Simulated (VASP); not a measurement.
Data:

```
CELL_PARAMETERS angstrom
      0.00000     2.42414     2.42414
      2.42414     0.00000     2.42414
      2.42414     2.42414     0.00000
ATOMIC_POSITIONS crystal
  Eu 0.00000 0.00000 0.00000
  O  0.50000 0.50000 0.50000
```

Calculation: PBEsol GGA, VASP's PBE PAW potentials (set 64) (plane waves; VASP). Numerical set-up: 520 eV cut-off, 9×9×9 Γ-centred mesh, Gaussian smearing of 0.050 eV, potentials Eu_2 O.

The 4f electrons are frozen in the core of the lanthanide potential, so 4f levels, which can set the real gap, and their magnetism are missing.

Question: Give the stress tensor in GPa (positive for a compressed cell).

Answer: 
```
4.16  0.00  0.00
0.00  4.16  0.00
0.00  0.00  4.16
```
The pressure is its mean diagonal, 4.16 GPa.

The compound is EuO in the rock salt structure. This cell is one point of a volume scan, at 0.97 of the reference volume.
